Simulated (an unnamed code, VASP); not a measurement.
# Cross-check of CsSbO3 (perovskite type (invented)) between VASP and the unnamed code, part 2 of 2

Aim: how closely do two programs agree when they are given the same cell, functional and k mesh? The cell is generated by rule, not measured, and may not be a known phase. The cell is taken from a series of runs on this material, whose earlier steps may have relaxed, scaled, displaced or heated it; both programs get it as it stands.

VASP 6.6.1 and the unnamed code.

So far: Set-up; VASP: relaxation of cell and atoms, PBEsol.

## 3. The unnamed code: relaxation of cell and atoms, PBEsol

Level of this step: the unnamed code beside VASP: Kohn-Sham DFT, plane waves, PBEsol (unnamed code).

The unnamed code runs on its default PAW (the set named soft_2) files.

The same cell, functional, mesh and smearing now go to the unnamed code, which takes its cutoff from its data sets.

input.yaml reads:

```yaml
crystal:
  lattice:
    - [4.5, 0.0, 0.0]
    - [0.0, 4.5, 0.0]
    - [0.0, 0.0, 4.5]
  atoms:
    - { symbol: Cs, position: [0.0, 0.0, 0.0] }
    - { symbol: Sb, position: [0.5, 0.5, 0.5] }
    - { symbol: O, position: [0.5, 0.5, 0.0] }
    - { symbol: O, position: [0.5, 0.0, 0.5] }
    - { symbol: O, position: [0.0, 0.5, 0.5] }
kpoints:
  mp_grid: { grid: [4, 4, 4] }
hamiltonian:
  xc: pbesol
scf:
  occupations: { method: gaussian, width: 0.1 }
output:
  forces: true
  stress: true
  eigenvalues: true
relax:
  adjacent_minimum: "off"
  f_tol: 0.05
  max_steps: 80
  cell: { stress_tol: 0.5 }
```

The run is started by

```console
> dft run input.yaml --threads 4 --pin off --max-ram 9216MiB --backend cpu --events-out ev --progress --plain --runs-dir out
```

Numbers of over 12 decimals in the logs are rounded to 6 here.

Log:

```text
The last accepted step is kept in <dir> (removed where the run ends without a failure and the disk answers)
Engine: dft, aarch64-unknown-linux-gnu
Pseudopotentials: kind: paw
Pseudopotential: Cs, paw, valence charge 9, recommended cutoff 420 eV (normal), Cs.paw
Pseudopotential: Sb, paw, valence charge 15, recommended cutoff 420 eV (normal), Sb.paw
Pseudopotential: O, paw, valence charge 6, recommended cutoff 420 eV (normal), O.paw
Functional definition: PBEsol
  exchange = pbesol_x
  correlation = pbesol_c
Crystal: 5 atoms, lattice volume = 91.125 Å³
Basis set: ecut = 420 eV, 1791 PW (Γ), exchange–correlation on 64×64×64 points (8 copies of the dense FFT grid, shifted against one another)
Bands: 26, of which v1, the nominal top of the filled ones, is band 21 counted from 1 (20 counted from 0)
Symmetry: 48 space group operations
Space group: Pm-3m (ITA 221), of the structure as read, at distance tolerance 4.5e-5 Å
k-points: 10 of 64
Non-local potential: Cs, projectors of the file, l = 0: 3, l = 1: 2, l = 2: 2, l = 3: 2
Non-local potential: Sb, projectors of the file, l = 0: 2, l = 1: 2, l = 2: 2, l = 3: 2
Non-local potential: O, projectors of the file, l = 0: 2, l = 1: 2, l = 2: 1
PAW form: soft (Blöchl's): semilocal exchange-correlation on the pseudo side does not see the compensation charge
PAW frozen core: Cs, regenerated for the run's functional, and the local potential with it (the file was generated under x = pbe(κ = 0.804, μ = 0.219515), c = pbe(β = 0.066725))
PAW frozen core: Sb, regenerated for the run's functional, and the local potential with it (the file was generated under x = pbe(κ = 0.804, μ = 0.219515), c = pbe(β = 0.066725))
PAW frozen core: O, regenerated for the run's functional, and the local potential with it (the file was generated under x = pbe(κ = 0.804, μ = 0.219515), c = pbe(β = 0.066725))
PAW one-centre angular grid: Cs, 194 points (default); XC on 64 Gauss nodes
PAW one-centre angular grid: Sb, 590 points (default); XC on 64 Gauss nodes
PAW one-centre angular grid: O, 110 points (default); XC on 64 Gauss nodes
Initial density: superposition of atomic densities (neutral atoms: chi_scale 0, normalization atom), corrected by the library's trained network
Initial wavefunctions: pseudopotential atomic-orbital guess
Functional: x = pbesol(κ = 0.804, μ = 0.123457), c = pbesol(β = 0.046)
SCF iter   1: F=—  HF=-13674.016861 eV  |F-HF|=—  |Δ(HF+E_count)|=         —  Δρ=1.44e-2  dr2=1.53e-1  ethr=1.77e-3  ⟨swp⟩=7.4  Hψ=1309  notcnv=0
preconditioner: auto → LDOS  [insulator: Δε(μ)=0.130 eV  Ē_g=11.851 eV  σ=0.100 eV  W_gap=0.53  n_scr=18 (ndim 8)  ℏωp=22.0 eV  f_vac=0.014  D(μ)=3.56/eV (n_scr^D=26)  ε∞_Penn≈4.4  β→1.0]
SCF iter   2: F=—  HF=-13673.980763 eV  |F-HF|=—  |Δ(HF+E_count)|=   3.61e-2  Δρ=3.25e-3  dr2=5.75e-3  ethr=3.65e-4  ⟨swp⟩=2.0  Hψ=460  notcnv=0  defer=4
preconditioner: auto → Resta (q_TF=auto, 2.398 Å⁻¹)  ε∞=4.4  [insulator: Δε(μ)=0.175 eV  Ē_g=11.870 eV  σ=0.100 eV  W_gap=0.66  n_scr=18 (ndim 8)  ℏωp=22.0 eV  f_vac=0.009  D(μ)=3.51/eV (n_scr^D=26)  ε∞_Penn≈4.4  β→0.5]
SCF iter   3: F=—  HF=-13673.980396 eV  |F-HF|=—  |Δ(HF+E_count)|=   3.67e-4  Δρ=1.47e-3  dr2=6.92e-4  ethr=1.37e-5  ⟨swp⟩=2.0  Hψ=414  notcnv=0  defer=4
SCF iter   4: F=—  HF=-13673.980449 eV  |F-HF|=—  |Δ(HF+E_count)|=   5.22e-5  Δρ=2.20e-4  dr2=3.58e-5  ethr=1.65e-6  ⟨swp⟩=2.0  Hψ=402  notcnv=0  defer=4
SCF iter   5: F=—  HF=-13673.980372 eV  |F-HF|=—  |Δ(HF+E_count)|=   7.67e-5  Δρ=3.99e-5  dr2=1.18e-6  ethr=8.52e-8  ⟨swp⟩=2.3  Hψ=450  notcnv=0  defer=4
SCF iter   6: F=-13673.980373 eV  HF=-13673.980373 eV  |F-HF|=2.32e-8  |Δ(HF+E_count)|=   9.39e-7  Δρ=5.53e-6  dr2=3.76e-8  ethr=2.38e-10  ⟨swp⟩=9.0  Hψ=1340  notcnv=0
SCF 1 converged in 6 iterations: F = -13673.980373 eV  dr2 = 3.76e-8
  greatest PAW one-centre occupation: 0.996 electrons in one spin orbital (limit 2), on the Sb atom at site 1 (counted from 0), in its partial waves of l = 2
relax step   1: F+E_penalty+E_count = -13673.98037285 eV  Δ(F+E_penalty+E_count) = +0.000e0 eV  max|allowed force component| = 1.956e-29 eV/Å  Δτ_max = 0.0000 Å  P = -15.487 GPa  Ω = 91.125 Å³  (6 SCF iters, dr2 threshold 1.00e-7 eV, accepted)
[...]
relax step   6: F+E_penalty+E_count = -13675.30052079 eV  Δ(F+E_penalty+E_count) = +2.269e-2 eV  max|allowed force component| = 3.429e-29 eV/Å  Δτ_max = 0.0000 Å  P = -0.594 GPa  Ω = 70.731 Å³  stress off target by 5.94e-1 GPa  SCF on the basis re-selected at this cell (its energy is not comparable with the rows above)  (6 SCF iters)
[...]
relax step   7: F+E_penalty+E_count = -13675.30235936 eV  Δ(F+E_penalty+E_count) = -1.839e-3 eV  max|allowed force component| = 1.214e-29 eV/Å  Δτ_max = 0.0000 Å  P = +0.022 GPa  Ω = 70.393 Å³  energy of the carried Pulay correction = +1.232e-3 eV  (6 SCF iters, dr2 threshold 5.00e-7 eV, accepted)
[...]
relax step   8: F+E_penalty+E_count = -13675.30161050 eV  Δ(F+E_penalty+E_count) = +7.489e-4 eV  max|allowed force component| = 1.191e-29 eV/Å  Δτ_max = 0.0000 Å  P = -0.001 GPa  Ω = 70.393 Å³  stress off target by 9.34e-4 GPa  SCF on the basis re-selected at this cell (its energy is not comparable with the rows above)  (7 SCF iters)
basis re-selected at this cell: Δ(F+E_penalty+E_count) = +7.489e-4 eV, ΔP = -0.023 GPa vs the last step (what re-selecting the basis moved, of the pressure what is left beyond the Pulay correction that the steps carried, after the strain that the cell walked since its last selection, with what the two solves' SCF thresholds leave and, on support functions, any second-order correction that the steps lacked; it is no m [...]
SCF converged after 7 iterations
Free energy (F): -13675.301610 eV
Harris-Foulkes:  -13675.301610 eV  (|F-HF|=3.64e-12)
Internal energy: -13675.296798 eV  (E = F + TS)
E sigma→0 (E₀):  -13675.299204 eV
Entropy (-TS):   -0.004813 eV (-0.963 meV/atom)
Fermi energy:    9.241111 eV
--- Per-component energies (eV) ---
  E_band       = -118.768391
  E_kinetic    = 879.022817
  E_local      = -2715.524584  (includes V_loc(G=0)·N_el)
  E_nonlocal   = 547.712699
  E_hartree    = 1155.674125
  E_xc         = -530.725256
  E_vxc        = -506.314473  (∫ρ·V_xc dr)
  E_paw        = -9947.393866  (= ΣΔE_a)
  E_vpaw       = -635.020456  (= ΣTr[D̂ρ^β])
  E_aug_tail   = 0.007358  (compensation charges beyond the density's cutoff)
  E_ewald      = -3064.651972
  E_core_change = 0.581881  (= ΣΔE_core)
  E_smearing   = -0.004813  (= −TS)
  E_closure    = -0.000000  (closes the sum)
  Σ components = -13675.301610   (vs F -13675.301610, Δ=0.00e0)
--- Forces (eV/Å), atoms counted from 1 ---
  atom   1  Cs     0.00000000     0.00000000     0.00000000
  atom   2  Sb     0.00000000     0.00000000     0.00000000
  atom   3  O      0.00000000     0.00000000    -0.00000000
  atom   4  O     -0.00000000    -0.00000000    -0.00000000
  atom   5  O     -0.00000000    -0.00000000     0.00000000
  max |Σ_I F_I| component: 1.90e-29 eV/Å
--- Stress (GPa, compression-positive) ---
       -0.000934       0.000000      -0.000000
        0.000000      -0.000934      -0.000000
       -0.000000      -0.000000      -0.000934
  P = ⅓ Tr σ = -0.0009 GPa (-0.009 kbar)
--- Band table (eV; the first three rows and the last of 10) ---
  k-point 0: bands = [... 17 lower, 8.1128, 8.1128, 9.1126, 9.1126, 9.1126, 16.2109, 16.2109, 18.2681, ... 1 higher]
  k-point 1: bands = [... 17 lower, 7.9864, 7.9864, 8.8613, 8.8613, 9.6150, 17.0095, 17.2335, 18.5400, ... 1 higher]
  k-point 2: bands = [... 17 lower, 7.9693, 7.9693, 8.5774, 8.5774, 11.6239, 16.6394, 17.9312, 18.6063, ... 1 higher]
  k-point 9: bands = [... 17 lower, 8.9073, 9.1280, 9.1280, 9.1280, 13.7229, 13.7229, 13.7229, 15.8900, ... 1 higher]
--- Relaxed structure (6 steps of the walk, 6 accepted, 2 SCFs on fresh bases) ---
  F+E_penalty+E_count = -13675.30161050 eV   max|allowed force component| = 1.191e-29 eV/Å   (the final SCF, on the basis selected at the relaxed cell)
  cell:  # Å, volume = 70.3930 Å³
    - [4.128983, 0, 0]
    - [0, 4.128983, 0.0]
    - [0, 0.0, 4.128983]
  atoms:
    - { symbol: Cs, position: [0, 0, 0] }
    - { symbol: Sb, position: [0.5, 0.5, 0.5] }
    - { symbol: O, position: [0.5, 0.5, 0] }
    - { symbol: O, position: [0.5, 0, 0.5] }
    - { symbol: O, position: [0, 0.5, 0.5] }
```

Run time: 4.1 s. Hardware: 4 threads of Arm Neoverse V2, shared host; peak memory 0.4 GiB.

In the SCF lines HF is the Harris–Foulkes energy and dr2 the Hartree energy of the density residual, in eV; the loop may stop once dr2 is under the threshold and the program's other checks hold. Hψ counts applications of the Hamiltonian.

## 4. Side by side

Known differences besides the potentials themselves: the data sets hold 42 valence electrons in the unnamed code (on its default PAW (the set named soft_2) files) and 32 in VASP; the cutoff is 420 eV in the unnamed code and 600 eV in VASP; the unnamed code makes its cores anew for this functional, VASP keeps those of its PBE data sets; the unnamed code adds a Pulay correction to the stress that steers its cell, VASP none. Total energies have different zeros and are not compared.

The two programs side by side:

```
                                         quantity  unnamed  VASP  difference
                                      volume (Å³)   70.39  70.40     -0.01 %
edge a after relaxation, in the typed setting (Å)   4.129  4.129     +0.00 %
```

## 5. Outcome

```
difference in volume (relaxation of cell and atoms, PBEsol) : -0.0081 %
```

What this shows: The difference in volume is -0.0081 % (relaxation of cell and atoms, PBEsol), within the 1.2 % picked in this series as the mark of a large difference, as far as the stopping tolerances let one tell. The data sets hold unlike numbers of valence electrons (42 in the unnamed code and 32 in VASP), so part of the differences may come from the potentials. Such differences can come from data sets, numerical settings and the points named under the comparisons, not from the functional's error against experiment.

[Lines on the potential files, build, host, timing and source positions are cut from VASP's logs without a mark.]

[Logs are printed without paths, hosts, clocks, repeated set-up lines and the standing remarks that a program may print on its own settings, such as how far it seeks lower states.]

[Hosts, paths, dates, database ids (printed as entryN), source tags and the programs' standing remarks are cut or masked in the printed files.]

[VASP runs that did not converge can be left out without a line of their own.]
